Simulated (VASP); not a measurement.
Method: PBE GGA, VASP's PBE PAW potentials (set 64) (plane waves; VASP 6.6.1).

The input files of a VASP run:

File KPOINTS:
```
Automatic mesh
0
Gamma
5 5 3
0 0 0
```

POSCAR:
```
Ta2N
1.0
  4.1573560000   0.0000000000   0.0000000000
  0.0000000000   4.1573560000   0.0000000000
  0.0000000000   0.0000000000   6.3434860000
Ta N
4 2
Cart
  0.0000000000   0.0000000000   0.0000000000
  2.0786780000   2.0786780000   0.0000000000
  2.0786780000   0.0000000000   1.7127412200
  0.0000000000   2.0786780000   4.6307447800
  2.0786780000   0.0000000000   4.4404402000
  0.0000000000   2.0786780000   1.9030458000
```

INCAR:
```
SYSTEM=Ta2N
PREC=Accurate; ENCUT=400; LREAL=.False.
LASPH=.True.
EDIFF=1E-6; NELM=100; ALGO=Normal
LMAXMIX=6
ISMEAR=0; SIGMA=0.1
GGA=PE
IBRION=2; NSW=50; ISIF=3
EDIFFG=-0.01
LWAVE=.False.; LCHARG=.False.
```

POTCAR, in this order: Ta_pv N (PBE.64 set). Program: vasp_std.

The run wrote:

### OSZICAR
```
...
       N       E                     dE             d eps       ncg     rms          rms(c)
DAV:   1    -0.613466237884E+02   -0.30105E-01   -0.27849E+00   768   0.129E+01    0.162E+00
DAV:   2    -0.613344948846E+02    0.12129E-01   -0.19686E-01   832   0.295E+00    0.700E-01
DAV:   3    -0.613314848662E+02    0.30100E-02   -0.80267E-02   992   0.176E+00    0.402E-01
DAV:   4    -0.613260579447E+02    0.54269E-02   -0.37248E-02  1000   0.110E+00    0.130E-01
DAV:   5    -0.613261373060E+02   -0.79361E-04   -0.12403E-03   912   0.239E-01    0.106E-01
DAV:   6    -0.613261863836E+02   -0.49078E-04   -0.82427E-05   968   0.510E-02    0.519E-02
DAV:   7    -0.613262086402E+02   -0.22257E-04   -0.65420E-05   880   0.490E-02    0.837E-03
DAV:   8    -0.613262080907E+02    0.54950E-06   -0.62143E-06   832   0.142E-02
  17 F= -.61326208E+02 E0= -.61309984E+02  d E =-.968914E-02
       N       E                     dE             d eps       ncg     rms          rms(c)
DAV:   1    -0.613262934019E+02   -0.84762E-04   -0.69978E-03   776   0.653E-01    0.823E-02
DAV:   2    -0.613262625546E+02    0.30847E-04   -0.50680E-04   864   0.150E-01    0.362E-02
DAV:   3    -0.613262545875E+02    0.79670E-05   -0.22212E-04  1000   0.903E-02    0.216E-02
DAV:   4    -0.613262389606E+02    0.15627E-04   -0.98491E-05   992   0.583E-02    0.628E-03
DAV:   5    -0.613262387421E+02    0.21849E-06   -0.32986E-06   704   0.124E-02
  18 F= -.61326239E+02 E0= -.61310020E+02  d E =-.971979E-02
       N       E                     dE             d eps       ncg     rms          rms(c)
DAV:   1    -0.613284577710E+02   -0.22188E-02   -0.26596E-01   768   0.365E+00    0.342E-01
DAV:   2    -0.613282883081E+02    0.16946E-03   -0.17303E-02   880   0.848E-01    0.159E-01
DAV:   3    -0.613278878900E+02    0.40042E-03   -0.25902E-03   936   0.297E-01    0.619E-02
DAV:   4    -0.613277884162E+02    0.99474E-04   -0.11125E-03   944   0.196E-01    0.399E-02
DAV:   5    -0.613277766693E+02    0.11747E-04   -0.96711E-05   944   0.634E-02    0.294E-02
DAV:   6    -0.613277755362E+02    0.11331E-05   -0.11788E-05   904   0.198E-02    0.118E-02
DAV:   7    -0.613277739503E+02    0.15859E-05   -0.21338E-06   544   0.941E-03    0.245E-03
DAV:   8    -0.613277739992E+02   -0.48875E-07   -0.71875E-07   432   0.555E-03
  19 F= -.61327774E+02 E0= -.61311567E+02  d E =-.153526E-02
       N       E                     dE             d eps       ncg     rms          rms(c)
DAV:   1    -0.613281691747E+02   -0.39522E-03   -0.76677E-02   768   0.196E+00    0.184E-01
DAV:   2    -0.613281192959E+02    0.49879E-04   -0.49566E-03   864   0.455E-01    0.850E-02
DAV:   3    -0.613280009675E+02    0.11833E-03   -0.71882E-04   936   0.157E-01    0.323E-02
DAV:   4    -0.613279757340E+02    0.25233E-04   -0.29854E-04   944   0.101E-01    0.215E-02
DAV:   5    -0.613279718054E+02    0.39286E-05   -0.28627E-05   944   0.342E-02    0.156E-02
DAV:   6    -0.613279708704E+02    0.93499E-06   -0.32442E-06   736   0.105E-02
  20 F= -.61327971E+02 E0= -.61311770E+02  d E =-.173213E-02
       N       E                     dE             d eps       ncg     rms          rms(c)
DAV:   1    -0.613284201946E+02   -0.44839E-03   -0.59393E-02   768   0.156E+00    0.135E-01
DAV:   2    -0.613287746979E+02   -0.35450E-03   -0.84399E-03  1032   0.547E-01    0.121E-01
DAV:   3    -0.613283765079E+02    0.39819E-03   -0.28108E-03   960   0.318E-01    0.555E-02
DAV:   4    -0.613283559949E+02    0.20513E-04   -0.10880E-04   904   0.631E-02    0.113E-02
DAV:   5    -0.613283567879E+02   -0.79304E-06   -0.10844E-05   872   0.165E-02    0.717E-03
DAV:   6    -0.613283569245E+02   -0.13652E-06   -0.53017E-07   448   0.442E-03
  21 F= -.61328357E+02 E0= -.61312372E+02  d E =-.386054E-03
       N       E                     dE             d eps       ncg     rms          rms(c)
DAV:   1    -0.613287714579E+02   -0.41467E-03   -0.10772E-01   768   0.210E+00    0.182E-01
DAV:   2    -0.613294141517E+02   -0.64269E-03   -0.15325E-02  1024   0.739E-01    0.163E-01
DAV:   3    -0.613286890743E+02    0.72508E-03   -0.50965E-03   960   0.431E-01    0.752E-02
DAV:   4    -0.613286516276E+02    0.37447E-04   -0.19734E-04   912   0.853E-02    0.158E-02
DAV:   5    -0.613286528289E+02   -0.12013E-05   -0.19888E-05   960   0.224E-02    0.977E-03
DAV:   6    -0.613286529752E+02   -0.14626E-06   -0.96302E-07   488   0.555E-03
  22 F= -.61328653E+02 E0= -.61312958E+02  d E =-.682105E-03
       N       E                     dE             d eps       ncg     rms          rms(c)
DAV:   1    -0.613288511632E+02   -0.19833E-03   -0.43123E-01   768   0.419E+00    0.369E-01
DAV:   2    -0.613313605615E+02   -0.25094E-02   -0.60442E-02  1024   0.147E+00    0.325E-01
DAV:   3    -0.613285336048E+02    0.28270E-02   -0.19822E-02   960   0.865E-01    0.153E-01
DAV:   4    -0.613283788684E+02    0.15474E-03   -0.79639E-04   904   0.173E-01    0.321E-02
DAV:   5    -0.613283829849E+02   -0.41165E-05   -0.81312E-05   944   0.450E-02    0.198E-02
DAV:   6    -0.613283830752E+02   -0.90258E-07   -0.44519E-06   824   0.113E-02
  23 F= -.61328383E+02 E0= -.61313239E+02  d E =-.412205E-03
       N       E                     dE             d eps       ncg     rms          rms(c)
DAV:   1    -0.613289672463E+02   -0.58426E-03   -0.23830E-01   768   0.312E+00    0.274E-01
DAV:   2    -0.613303435456E+02   -0.13763E-02   -0.32939E-02  1024   0.110E+00    0.242E-01
DAV:   3    -0.613287906737E+02    0.15529E-02   -0.11102E-02   960   0.615E-01    0.115E-01
DAV:   4    -0.613286980408E+02    0.92633E-04   -0.44494E-04   896   0.128E-01    0.236E-02
DAV:   5    -0.613286990612E+02   -0.10204E-05   -0.44680E-05   968   0.333E-02    0.148E-02
DAV:   6    -0.613286984468E+02    0.61437E-06   -0.21941E-06   656   0.809E-03
  24 F= -.61328698E+02 E0= -.61313152E+02  d E =-.727576E-03
       N       E                     dE             d eps       ncg     rms          rms(c)
DAV:   1    -0.613306213175E+02   -0.19223E-02   -0.10638E-01   768   0.250E+00    0.363E-01
DAV:   2    -0.613296201290E+02    0.10012E-02   -0.10295E-02  1016   0.641E-01    0.194E-01
DAV:   3    -0.613291046744E+02    0.51545E-03   -0.64533E-03   976   0.483E-01    0.117E-01
DAV:   4    -0.613287844154E+02    0.32026E-03   -0.17035E-03   952   0.269E-01    0.432E-02
DAV:   5    -0.613287903404E+02   -0.59250E-05   -0.79115E-05   952   0.555E-02    0.230E-02
DAV:   6    -0.613287892100E+02    0.11304E-05   -0.55277E-06   808   0.140E-02    0.113E-02
DAV:   7    -0.613287880962E+02    0.11138E-05   -0.34202E-06   704   0.110E-02    0.259E-03
DAV:   8    -0.613287881636E+02   -0.67458E-07   -0.56477E-07   392   0.482E-03
  25 F= -.61328788E+02 E0= -.61313552E+02  d E =-.897168E-04
       N       E                     dE             d eps       ncg     rms          rms(c)
DAV:   1    -0.613290598983E+02   -0.27180E-03   -0.13683E-02   768   0.896E-01    0.130E-01
DAV:   2    -0.613289293584E+02    0.13054E-03   -0.13132E-03  1016   0.231E-01    0.695E-02
DAV:   3    -0.613288642305E+02    0.65128E-04   -0.83074E-04   976   0.170E-01    0.420E-02
DAV:   4    -0.613288238565E+02    0.40374E-04   -0.22051E-04   952   0.968E-02    0.155E-02
DAV:   5    -0.613288256623E+02   -0.18058E-05   -0.10250E-05   944   0.201E-02    0.827E-03
DAV:   6    -0.613288263088E+02   -0.64646E-06   -0.59267E-07   408   0.505E-03
  26 F= -.61328826E+02 E0= -.61313483E+02  d E =-.127862E-03
       N       E                     dE             d eps       ncg     rms          rms(c)
DAV:   1    -0.613288286737E+02   -0.30114E-05   -0.14255E-04   768   0.917E-02    0.137E-02
DAV:   2    -0.613288271568E+02    0.15169E-05   -0.14709E-05  1016   0.245E-02    0.723E-03
DAV:   3    -0.613288264326E+02    0.72417E-06   -0.93343E-06   752   0.181E-02
  27 F= -.61328826E+02 E0= -.61313466E+02  d E =-.127986E-03
```

OUTCAR:
```
------------------------ aborting loop because EDIFF is reached ----------------------------------------
  FORCE on cell =-STRESS in cart. coord.  units (eV):
  Direction    XX          YY          ZZ          XY          YZ          ZX
  --------------------------------------------------------------------------------------
  Total       -0.0055901     -0.0055901     -0.0584845      0.0000000      0.0000000     -0.0000000
  in kB       -0.1068557     -0.1068557     -1.1179416      0.0000000      0.0000000     -0.0000000
  external PRESSURE =      -0.4438843 kB  Pullay stress =       0.0000000 kB
  volume of cell :       83.82
      direct lattice vectors                 reciprocal lattice vectors
     3.687536361 -0.000000000  0.000000000     0.271183767  0.000000000 -0.000000000
     0.000000000  3.687536361  0.000000000     0.000000000  0.271183767 -0.000000000
     0.000000000  0.000000000  6.163953100    -0.000000000 -0.000000000  0.162233551
 POSITION                                       TOTAL-FORCE (eV/Angst)
 -----------------------------------------------------------------------------------
      0.00000      0.00000      0.00000         0.000000      0.000000      0.000000
      1.84377      1.84377      0.00000        -0.000000     -0.000000      0.000000
      1.84377      0.00000      2.40981        -0.000000     -0.000000     -0.002487
      0.00000      1.84377      3.75414         0.000000      0.000000      0.002487
      1.84377      0.00000      4.57111         0.000000      0.000000      0.009175
      0.00000      1.84377      1.59285        -0.000000     -0.000000     -0.009175
 -----------------------------------------------------------------------------------
    total drift:                                0.000000      0.000000      0.000000
  FREE ENERGIE OF THE ION-ELECTRON SYSTEM (eV)
  ---------------------------------------------------
  free  energy   TOTEN  =       -61.3288264326 eV

  energy  without entropy=      -61.2981054394  energy(sigma->0) =      -61.31346594

 reached required accuracy - stopping structural energy minimisation
```
(Selected blocks of OUTCAR.)

CONTCAR:
```
Ta2N
   1.00000000000000
     3.6875363609490903   -0.0000000000000000    0.0000000000000000
     0.0000000000000000    3.6875363609490903    0.0000000000000000
     0.0000000000000000    0.0000000000000000    6.1639531001489773
  Ta              N
     4     2
Direct
     0.0000000000000000    0.0000000000000000    0.0000000000000000
     0.5000000000000000    0.5000000000000000    0.0000000000000000
     0.5000000000000000    0.0000000000000000    0.3909521990152690
     0.0000000000000000    0.5000000000000000    0.6090478009847309
     0.5000000000000000    0.0000000000000000    0.7415869436268473
     0.0000000000000000    0.5000000000000000    0.2584130563731530
```

At this cut-off the stress carries a Pulay error, which pulls relaxed volumes low. Energy and stress use the plane-wave basis of the starting cell.

The structure was generated: Ta2N was put into an ordered model structure, which need not be its known phase. This run relaxes it. Symmetry was kept, so distortions that lower it aren't found. The k-mesh is coarse (spacing up to 0.34 per Å, 2π included), so the numbers may not be converged in it. The run is one of a series of settings (EDIFFG = -0.01, IBRION = 2, ISIF = 3, NSW = 50 against the base run), some of them coarse on purpose. VASP warned that the highest band is occupied, so more bands are needed.
